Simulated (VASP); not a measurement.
Data:

```yaml
crystal:
  lattice:
    - [2.09804, -3.63390, 0.00000]
    - [2.09804, 3.63390, 0.00000]
    - [0.00000, 0.00000, 6.81490]
  atoms:
    - { symbol: Cd, position: [0.66667, 0.33333, 0.50000] }
    - { symbol: Cd, position: [0.33333, 0.66667, 0.00000] }
    - { symbol: S, position: [0.66667, 0.33333, 0.87700] }
    - { symbol: S, position: [0.33333, 0.66667, 0.37700] }
```

These are PBE GGA, VASP's PBE PAW potentials (set 64) (plane waves; VASP 6.6.1) values and carry that method's errors. Run with 480 eV cut-off, 12×12×6 Γ-centred mesh, Gaussian smearing of 0.050 eV, potentials Cd S.

Each row applies one change to this cell, which was relaxed at other settings and keeps the small stress of the first row; at a fixed cut-off the stress holds a Pulay part, so it need not integrate to ΔE exactly. Stress is in GPa, positive when the cell is compressed; gaps are those on the k-mesh, and 0.00 means metallic.

| change | ΔE (meV/atom) | σxx | σyy | σzz | largest shear component, with its sign (GPa) | gap (eV) |
|---|---|---|---|---|---|---|
| none | 0.0 | 0.35 | 0.35 | 0.45 | 0.00 | 1.12 |
| biaxial strain of +0.5 % in the xy plane with the ions relaxed | -0.2 | -0.27 | -0.27 | 0.07 | 0.00 | 1.11 |
| biaxial strain of -0.5 % in the xy plane with the ions relaxed | 1.2 | 1.00 | 1.00 | 0.84 | 0.00 | 1.14 |
| biaxial strain of +1.0 % in the xy plane with the ions relaxed | 0.7 | -0.86 | -0.86 | -0.28 | 0.00 | 1.09 |
| biaxial strain of -1.0 % in the xy plane with the ions relaxed | 3.4 | 1.66 | 1.66 | 1.29 | 0.00 | 1.15 |
| biaxial strain of +1.5 % in the xy plane with the ions relaxed | 2.4 | -1.43 | -1.43 | -0.61 | 0.00 | 1.06 |
| biaxial strain of -1.5 % in the xy plane with the ions relaxed | 6.7 | 2.35 | 2.35 | 1.75 | 0.00 | 1.16 |
| biaxial strain of +2.0 % in the xy plane with the ions relaxed | 5.2 | -1.97 | -1.97 | -0.91 | 0.00 | 1.02 |
| biaxial strain of -2.0 % in the xy plane with the ions relaxed | 11.1 | 3.07 | 3.07 | 2.24 | 0.00 | 1.18 |
| biaxial strain of +2.5 % in the xy plane with the ions relaxed | 8.7 | -2.48 | -2.48 | -1.22 | 0.00 | 0.99 |
| biaxial strain of -2.5 % in the xy plane with the ions relaxed | 16.6 | 3.82 | 3.82 | 2.79 | 0.00 | 1.19 |
| biaxial strain of +3.0 % in the xy plane with the ions relaxed | 13.2 | -2.97 | -2.97 | -1.50 | 0.00 | 0.96 |
| biaxial strain of -3.0 % in the xy plane with the ions relaxed | 23.3 | 4.59 | 4.59 | 3.36 | 0.00 | 1.20 |

Failed runs are left out, and for metals the shear rows, which the mesh's noise covers.

The compound is CdS in the wurtzite structure.
